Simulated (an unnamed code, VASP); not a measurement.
## Cross-check of GaSi2As (GaAs/Si(110) interface) between VASP and the unnamed code

Aim: how closely do two programs agree when they are given the same cell, functional and k mesh? Of the first pair: The structure shown is the start of the unnamed-code relaxation below; VASP solves that cell, so the two are compared at the walk's first step.

Method: plane waves, with VASP 6.6.1 beside it; PBEsol, in the unnamed code.

## Step 1: The starting structure

The cell holds 32 atoms: 8 Ga, 8 As and 16 Si. Cell: a = 3.840 Å, b = 5.431 Å, c = 31.813 Å, α = 90.0°, β = 90.0°, γ = 90.0°. The structure's axis is c.

## Step 2: unnamed code: relaxation, PBEsol

The unnamed code runs on its default PAW (the set named soft_2) files.

The two programs are compared at the cell with which this relaxation starts, whose forces are those of its first step.

Contents of input.yaml:

```yaml
crystal:
  lattice:
    - [3.8402969286, 0.0, 0.0]
    - [0.0, 5.431, 0.0]
    - [0.0, 0.0, 31.8132476553]
  atoms:
    - { symbol: Ga, position: [0.0, 0.005691898, 0.0] }
    - { symbol: As, position: [0.5, 0.744308102, 0.0] }
    - { symbol: Ga, position: [0.5, 0.505691898, 0.0645915345] }
    - { symbol: As, position: [0.0, 0.244308102, 0.0645915345] }
    - { symbol: Ga, position: [0.0, 0.005691898, 0.1291830689] }
    - { symbol: As, position: [0.5, 0.744308102, 0.1291830689] }
    - { symbol: Ga, position: [0.5, 0.505691898, 0.1937746034] }
    - { symbol: As, position: [0.0, 0.244308102, 0.1937746034] }
    - { symbol: Ga, position: [0.0, 0.005691898, 0.2583661378] }
    - { symbol: As, position: [0.5, 0.744308102, 0.2583661378] }
    - { symbol: Ga, position: [0.5, 0.505691898, 0.3229576723] }
    - { symbol: As, position: [0.0, 0.244308102, 0.3229576723] }
    - { symbol: Ga, position: [0.0, 0.005691898, 0.3875492067] }
    - { symbol: As, position: [0.5, 0.744308102, 0.3875492067] }
    - { symbol: Ga, position: [0.5, 0.505691898, 0.4521407412] }
    - { symbol: As, position: [0.0, 0.244308102, 0.4521407412] }
    - { symbol: Si, position: [0.0, 8.1575e-05, 0.5146407412] }
    - { symbol: Si, position: [0.5, 0.749918425, 0.5146407412] }
    - { symbol: Si, position: [0.5, 0.500081575, 0.5750492067] }
    - { symbol: Si, position: [0.0, 0.249918425, 0.5750492067] }
    - { symbol: Si, position: [0.0, 8.1575e-05, 0.6354576723] }
    - { symbol: Si, position: [0.5, 0.749918425, 0.6354576723] }
    - { symbol: Si, position: [0.5, 0.500081575, 0.6958661378] }
    - { symbol: Si, position: [0.0, 0.249918425, 0.6958661378] }
    - { symbol: Si, position: [0.0, 8.1575e-05, 0.7562746034] }
    - { symbol: Si, position: [0.5, 0.749918425, 0.7562746034] }
    - { symbol: Si, position: [0.5, 0.500081575, 0.8166830689] }
    - { symbol: Si, position: [0.0, 0.249918425, 0.8166830689] }
    - { symbol: Si, position: [0.0, 8.1575e-05, 0.8770915345] }
    - { symbol: Si, position: [0.5, 0.749918425, 0.8770915345] }
    - { symbol: Si, position: [0.5, 0.500081575, 0.9375] }
    - { symbol: Si, position: [0.0, 0.249918425, 0.9375] }
hamiltonian:
  xc: pbesol
kpoints:
  mp_grid: { grid: [8, 6, 1] }
scf:
  occupations: { method: fermi_dirac, width: 0.01 }
  convergence: { dr2_threshold: 1.0e-09 }
output:
  eigenvalues: true
  write_potential: true
  write_density: true
  volumetric_format: npy
  elf: true
relax:
  cell: { fix: [a, b, alpha, beta, gamma] }
  f_tol: 0.01
  max_steps: 40
checkpoint:
  write: sol.run
  compress: false
  write_wavefunctions: false
```

Launch:

```console
dft run input.yaml --threads 4 --pin off --max-ram 16384MiB --backend cpu --events-out ev --progress --plain --runs-dir out
```

Numbers of over 12 decimals in the logs are rounded to 6 here.

Log:

```text
Engine: dft, aarch64-unknown-linux-gnu
Pseudopotentials: kind: paw
Pseudopotential: Ga, paw, valence charge 13, recommended cutoff 420 eV (normal), Ga.paw
Pseudopotential: As, paw, valence charge 15, recommended cutoff 420 eV (normal), As.paw
Pseudopotential: Si, paw, valence charge 4, recommended cutoff 420 eV (normal), Si.paw
Functional definition: PBEsol
  exchange = pbesol_x
  correlation = pbesol_c
Crystal: 32 atoms, lattice volume = 663.518 Å³
Basis set: ecut = 420 eV, 12953 PW (Γ), exchange–correlation on 54×80×432 points (8 copies of the dense FFT grid, shifted against one another)
Bands: 176, of which v1, the nominal top of the filled ones, is band 144 counted from 1 (143 counted from 0)
Symmetry: 4 space group operations
Space group: Pmn21 (ITA 31), of the structure as read, at distance tolerance 8.7e-5 Å
k-points: 20 of 48 (time reversal used)
Non-local potential: Ga, projectors of the file, l = 0: 2, l = 1: 2, l = 2: 3, l = 3: 1
Non-local potential: As, projectors of the file, l = 0: 2, l = 1: 2, l = 2: 3, l = 3: 1
Non-local potential: Si, projectors of the file, l = 0: 2, l = 1: 2, l = 2: 2
PAW form: soft (Blöchl's): semilocal exchange-correlation on the pseudo side does not see the compensation charge
PAW frozen core: Ga, regenerated for the run's functional, and the local potential with it (the file was generated under x = pbe(κ = 0.804, μ = 0.219515), c = pbe(β = 0.066725))
PAW frozen core: As, regenerated for the run's functional, and the local potential with it (the file was generated under x = pbe(κ = 0.804, μ = 0.219515), c = pbe(β = 0.066725))
PAW frozen core: Si, regenerated for the run's functional, and the local potential with it (the file was generated under x = pbe(κ = 0.804, μ = 0.219515), c = pbe(β = 0.066725))
PAW one-centre angular grid: Ga, 590 points (default); XC on 64 Gauss nodes
PAW one-centre angular grid: As, 590 points (default); XC on 64 Gauss nodes
PAW one-centre angular grid: Si, 110 points (default); XC on 64 Gauss nodes
Initial density: superposition of atomic densities (neutral atoms: chi_scale 0, normalization atom), corrected by the library's trained network
Initial wavefunctions: pseudopotential atomic-orbital guess
Functional: x = pbesol(κ = 0.804, μ = 0.123457), c = pbesol(β = 0.046)
SCF iter   1: F=—  HF=-78397.838736 eV  |F-HF|=—  |Δ(HF+E_count)|=         —  Δρ=3.04e-3  dr2=1.37e-1  ethr=1.77e-3  ⟨swp⟩=6.0  Hψ=13490  notcnv=0  defer=133
preconditioner: auto → Resta (q_TF=auto, 2.374 Å⁻¹)  ε∞=4.0  [insulator: Δε(μ)=0.405 eV  Ē_g=11.922 eV  σ=0.010 eV  W_gap=1.00  n_scr=162 (ndim 8)  ℏωp=20.8 eV  f_vac=0.004  D(μ)=0.00/eV (n_scr^D=0)  ε∞_Penn≈4.0]
SCF iter   2: F=—  HF=-78397.805253 eV  |F-HF|=—  |Δ(HF+E_count)|=   3.35e-2  Δρ=1.68e-3  dr2=3.87e-2  ethr=4.75e-5  ⟨swp⟩=1.9  Hψ=4162  notcnv=0  defer=520
SCF iter   3: F=—  HF=-78397.800332 eV  |F-HF|=—  |Δ(HF+E_count)|=   4.92e-3  Δρ=4.02e-4  dr2=2.56e-3  ethr=1.34e-5  ⟨swp⟩=2.1  Hψ=3697  notcnv=0  defer=528
SCF iter   4: F=—  HF=-78397.800134 eV  |F-HF|=—  |Δ(HF+E_count)|=   1.98e-4  Δρ=1.77e-4  dr2=2.64e-4  ethr=8.88e-7  ⟨swp⟩=2.0  Hψ=5941  notcnv=0  defer=528
SCF iter   5: F=—  HF=-78397.800250 eV  |F-HF|=—  |Δ(HF+E_count)|=   1.15e-4  Δρ=5.52e-5  dr2=1.94e-5  ethr=9.15e-8  ⟨swp⟩=2.0  Hψ=5872  notcnv=0  defer=528
SCF iter   6: F=—  HF=-78397.800014 eV  |F-HF|=—  |Δ(HF+E_count)|=   2.36e-4  Δρ=2.65e-5  dr2=3.31e-6  ethr=6.72e-9  ⟨swp⟩=2.0  Hψ=6148  notcnv=0  defer=528
SCF iter   7: F=—  HF=-78397.800011 eV  |F-HF|=—  |Δ(HF+E_count)|=   2.95e-6  Δρ=8.36e-6  dr2=3.75e-7  ethr=1.15e-9  ⟨swp⟩=2.0  Hψ=5896  notcnv=0  defer=528
SCF iter   8: F=—  HF=-78397.800011 eV  |F-HF|=—  |Δ(HF+E_count)|=   3.71e-7  Δρ=1.36e-6  dr2=1.45e-8  ethr=1.30e-10  ⟨swp⟩=2.0  Hψ=5068  notcnv=0  defer=528
SCF iter   9: F=—  HF=-78397.800011 eV  |F-HF|=—  |Δ(HF+E_count)|=   1.74e-8  Δρ=6.07e-7  dr2=2.58e-9  ethr=5.04e-12  ⟨swp⟩=2.0  Hψ=5872  notcnv=0  defer=528
SCF iter  10: F=-78397.800011 eV  HF=-78397.800011 eV  |F-HF|=1.46e-10  |Δ(HF+E_count)|=  7.28e-10  Δρ=2.44e-7  dr2=3.38e-10  ethr=1.00e-12  ⟨swp⟩=13.8  Hψ=24388  notcnv=0
SCF 1 converged in 10 iterations: F = -78397.800011 eV  dr2 = 3.38e-10
  greatest PAW one-centre occupation: 0.999 electrons in one spin orbital (limit 2), on the As atom at site 1 (counted from 0), in its partial waves of l = 2
relax step   1: F+E_penalty+E_count = -78397.80001142 eV  Δ(F+E_penalty+E_count) = +0.000e0 eV  max|allowed force component| = 3.401e-1 eV/Å  Δτ_max = 0.0000 Å  P = +2.293 GPa  Ω = 663.518 Å³  fix = [a, b, alpha, beta, gamma]  reactions: a +4.142, b +2.948 GPa  (10 SCF iters, accepted)
Crystal: 32 atoms, lattice volume = 663.109 Å³
Basis set: ecut = 420 eV, 12945 PW (Γ), exchange–correlation on 54×80×432 points (8 copies of the dense FFT grid, shifted against one another)
[...]
k-point 1: bands = [... 140 lower, 7.3058, 7.3565, 7.3666, 7.4516, 8.0675, 8.4880, 8.4884, 8.9229, ... 28 higher]
  k-point 2: bands = [... 140 lower, 6.8053, 6.8179, 6.8180, 6.8192, 8.2585, 8.7640, 8.9560, 9.0490, ... 28 higher]
  k-point 19: bands = [... 140 lower, 6.2175, 6.2175, 6.4041, 6.4041, 8.4998, 8.4998, 9.5067, 9.5067, ... 28 higher]
--- Relaxed structure (5 steps of the walk, 5 accepted, 1 SCFs on fresh bases) ---
  F+E_penalty+E_count = -78397.89019948 eV   max|allowed force component| = 4.668e-3 eV/Å   (the final SCF, on the basis selected at the relaxed cell)
  cell:  # Å, volume = 663.2133 Å³
    - [3.8402969286, 0.0, 0.0]
    - [0.0, 5.431, 0.0]
    - [0.0, 0.0, 31.798644]
  atoms:
    - { symbol: Ga, position: [0, 0.0050288, -0.00209224] }
    - { symbol: As, position: [0.5, 0.736116, 0.000185472] }
    - { symbol: Ga, position: [0.5, 0.486596, 0.064278] }
    - { symbol: As, position: [0, 0.224529, 0.064627] }
    - { symbol: Ga, position: [0, -0.011788, 0.129404] }
    - { symbol: As, position: [0.5, 0.726532, 0.128850] }
    - { symbol: Ga, position: [0.5, 0.487792, 0.193480] }
    - { symbol: As, position: [0, 0.226288, 0.194003] }
    - { symbol: Ga, position: [0, -0.012208, 0.258661] }
    - { symbol: As, position: [0.5, 0.726288, 0.258137] }
    - { symbol: Ga, position: [0.5, 0.488212, 0.322737] }
    - { symbol: As, position: [0, 0.226532, 0.323291] }
    - { symbol: Ga, position: [0, -0.013404, 0.387862] }
    - { symbol: As, position: [0.5, 0.724529, 0.387514] }
    - { symbol: Ga, position: [0.5, 0.505029, 0.454233] }
    - { symbol: As, position: [0, 0.236116, 0.451955] }
    - { symbol: Si, position: [0, 0.00766221, 0.515559] }
    - { symbol: Si, position: [0.5, 0.762303, 0.515025] }
    - { symbol: Si, position: [0.5, 0.516563, 0.575593] }
    - { symbol: Si, position: [0, 0.267941, 0.574706] }
    - { symbol: Si, position: [0, 0.015929, 0.635056] }
    - { symbol: Si, position: [0.5, 0.766199, 0.635850] }
    - { symbol: Si, position: [0.5, 0.516166, 0.696196] }
    - { symbol: Si, position: [0, 0.266145, 0.695520] }
    - { symbol: Si, position: [0, 0.016166, 0.755944] }
    - { symbol: Si, position: [0.5, 0.766145, 0.756621] }
    - { symbol: Si, position: [0.5, 0.515929, 0.817084] }
    - { symbol: Si, position: [0, 0.266199, 0.816290] }
    - { symbol: Si, position: [0, 0.016563, 0.876548] }
    - { symbol: Si, position: [0.5, 0.767941, 0.877435] }
    - { symbol: Si, position: [0.5, 0.507662, 0.936582] }
    - { symbol: Si, position: [0, 0.262303, 0.937116] }
```

It took 12 min on 4 threads of Arm Neoverse V1, shared host; peak memory 3.4 GiB.

## Step 3: VASP: single point, PBEsol, start cell, pair 1

The same cell, functional, mesh and smearing now go to VASP, with its own data sets.

Lines of VASP's logs that name or quote its potential files are left out.

Contents of INCAR:

```
SYSTEM = GaSi2As
PREC = Accurate
ENCUT = 400
EDIFF = 1E-06
NELM = 120
ISMEAR = -1
SIGMA = 0.01
LREAL = Auto
ALGO = Normal
GGA = PS
NBANDS = 128
LORBIT = 11
LWAVE = .FALSE.
LCHARG = .FALSE.
ISIF = 2
LASPH = .TRUE.
GGA_COMPAT = .FALSE.
EFERMI = MIDGAP
KPAR = 4
```

Contents of POSCAR:

```
GaSi2As
1.0
    3.8402970000      0.0000000000      0.0000000000
    0.0000000000      5.4310000000      0.0000000000
    0.0000000000      0.0000000000     31.8132480000
Ga As Si
8 8 16
Direct
    0.9999999349      0.0056919536      1.0000000000
    0.4999999349      0.5056919536      0.0645915186
    0.9999999349      0.0056919536      0.1291830686
    0.4999999349      0.5056919536      0.1937745872
    0.9999999349      0.0056919536      0.2583661373
    0.4999999349      0.5056919536      0.3229576559
    0.9999999349      0.0056919536      0.3875492059
    0.4999999349      0.5056919536      0.4521407245
    0.4999999349      0.7443080464      1.0000000000
    0.9999999349      0.2443080464      0.0645915186
    0.4999999349      0.7443080464      0.1291830686
    0.9999999349      0.2443080464      0.1937745872
    0.4999999349      0.7443080464      0.2583661373
    0.9999999349      0.2443080464      0.3229576559
    0.4999999349      0.7443080464      0.3875492059
    0.9999999349      0.2443080464      0.4521407245
    0.9999999349      0.0000815688      0.5146407245
    0.4999999349      0.7499184312      0.5146407245
    0.4999999349      0.5000815688      0.5750492059
    0.9999999349      0.2499184312      0.5750492059
    0.9999999349      0.0000815688      0.6354576559
    0.4999999349      0.7499184312      0.6354576559
    0.4999999349      0.5000815688      0.6958661373
    0.9999999349      0.2499184312      0.6958661373
    0.9999999349      0.0000815688      0.7562745872
    0.4999999349      0.7499184312      0.7562745872
    0.4999999349      0.5000815688      0.8166830686
    0.9999999349      0.2499184312      0.8166830686
    0.9999999349      0.0000815688      0.8770915186
    0.4999999349      0.7499184312      0.8770915186
    0.4999999349      0.5000815688      0.9375000000
    0.9999999349      0.2499184312      0.9375000000
```

Contents of KPOINTS:

```
Automatic mesh
0
Gamma
8 6 1
0 0 0
```

PAW data sets: Ga_d, As and Si (PBE family, release 64).

Launch:

```console
mpirun -np 4 vasp_std
```

Log:

```text
[banner, memory and clock lines left out]
running    4 mpi-ranks, on    1 nodes
[...]
|                                                                             |
|               ----> ADVICE to this user running VASP <----                  |
|                                                                             |
|     You enforced a specific xc type in the INCAR file but a different       |
|     [... a line on the potential file left out ...]
|     I HOPE YOU KNOW WHAT YOU ARE DOING!                                     |
|                                                                             |

 LDA part: xc-table for (Slater+PW92), standard interpolation
 POSCAR, INCAR and KPOINTS ok, starting setup
[...]
entering main loop
       N       E                     dE             d eps       ncg     rms          rms(c)
DAV:   1     0.179487064956E+04    0.17949E+04   -0.69110E+04  5240   0.162E+03
DAV:   2     0.173128736363E+03   -0.16217E+04   -0.15625E+04  5872   0.449E+02
DAV:   3    -0.134200872462E+03   -0.30733E+03   -0.28171E+03  6160   0.162E+02
DAV:   4    -0.165954345938E+03   -0.31753E+02   -0.31148E+02  6840   0.493E+01
[...]
DAV:  15    -0.163719544145E+03    0.37855E-05   -0.67610E-05  7384   0.835E-02    0.104E-02
DAV:  16    -0.163719547258E+03   -0.31135E-05   -0.34425E-05  6040   0.306E-02    0.326E-03
DAV:  17    -0.163719547589E+03   -0.33100E-06   -0.88698E-06  4376   0.242E-02
   1 F= -.16371955E+03 E0= -.16371955E+03  d E =-.165594E-08
```

From OUTCAR (step 3):

```text
  Total       17.2270289     12.3144824     -0.7354547      0.0000000      0.0000000      0.0000000
  in kB       41.5976061     29.7354227     -1.7758812      0.0000000      0.0000000      0.0000000
  external PRESSURE =      23.1857159 kB  Pullay stress =       0.0000000 kB

 POSITION                                       TOTAL-FORCE (eV/Angst)
 -----------------------------------------------------------------------------------
      3.84030      0.03091      0.00000         0.000000      0.347788     -0.272126
      1.92015      2.74641      2.05487         0.000000     -0.084939     -0.003665
      3.84030      0.03091      4.10973         0.000000      0.071911     -0.017029
      1.92015      2.74641      6.16460         0.000000     -0.004994      0.007168
      3.84030      0.03091      8.21947         0.000000     -0.004994     -0.007168
      1.92015      2.74641     10.27433         0.000000      0.071911      0.017029
      3.84030      0.03091     12.32920         0.000000     -0.084939      0.003665
      1.92015      2.74641     14.38406         0.000000      0.347788      0.272126
      1.92015      4.04234      0.00000         0.000000     -0.331818      0.043010
      3.84030      1.32684      2.05487         0.000000     -0.185015      0.129096
      1.92015      4.04234      4.10973         0.000000     -0.015521     -0.024373
      3.84030      1.32684      6.16460         0.000000     -0.023703      0.028104
      1.92015      4.04234      8.21947         0.000000     -0.023703     -0.028104
      3.84030      1.32684     10.27433         0.000000     -0.015521      0.024373
[...]
-----------------------------------------------------------------------------------
    total drift:                                0.000602      0.026116      0.000121

  FREE ENERGIE OF THE ION-ELECTRON SYSTEM (eV)
  ---------------------------------------------------
  free  energy   TOTEN  =      -163.7195475892 eV

  energy  without entropy=     -163.7195475875  energy(sigma->0) =     -163.71954759

[... 3 further parts left out ...]
[key lines of the parts left out:]
E-fermi :   5.4036
```

The run ends at a pressure of 2.32 GPa, with forces up to 0.44 eV/Å.

## Step 4: Comparison

Known differences besides the potentials themselves: the data sets hold 288 valence electrons in the unnamed code (on its default PAW (the set named soft_2) files) and 208 in VASP; the cutoff is 420 eV in the unnamed code and 400 eV in VASP (PREC = Accurate, projectors in real space); the unnamed code makes its cores anew for this functional, VASP keeps those of its PBE data sets. Total energies have different zeros and are not compared.

Forces on 9 of the 32 atoms, those with the largest forces and the largest differences (eV/Å; atoms numbered as in POSCAR):

| atom | unnamed code x, y, z | VASP x, y, z |
| --- | --- | --- |
| Ga1 | 0.000, 0.340, -0.260 | 0.000, 0.348, -0.272 |
| Ga8 | 0.000, 0.340, 0.260 | 0.000, 0.348, 0.272 |
| As9 | 0.000, -0.338, 0.025 | 0.000, -0.332, 0.043 |
| As10 | 0.000, -0.193, 0.125 | 0.000, -0.185, 0.129 |
| As16 | 0.000, -0.338, -0.025 | 0.000, -0.332, -0.043 |
| Si17 | 0.000, -0.133, 0.114 | 0.000, -0.148, 0.134 |
| Si18 | 0.000, 0.199, -0.143 | 0.000, 0.191, -0.154 |
| Si31 | 0.000, -0.133, -0.114 | 0.000, -0.148, -0.134 |
| Si32 | 0.000, 0.199, 0.143 | 0.000, 0.191, 0.154 |

The forces differ by 5.6 meV/Å r.m.s., which is 5.3 % of the r.m.s. force of 0.105 eV/Å (both taken over all components).

## Step 5: unnamed code: relaxation, PBEsol

This run makes the geometry at which the two programs are then compared.

The structure compared here is the end of the unnamed-code relaxation.

This is the run of step 2 again, met here at its other cell.

(Continued in part 2 of 2.)

[Lines on the potential files, build, host, timing and source positions are cut from VASP's logs without a mark.]

[Logs are printed without paths, hosts, clocks, repeated set-up lines and the standing remarks that a program may print on its own settings, such as how far it seeks lower states.]

[Hosts, paths, dates, database ids (printed as entryN), source tags and the programs' standing remarks are cut or masked in the printed files.]

[VASP runs that did not converge can be left out without a line of their own.]
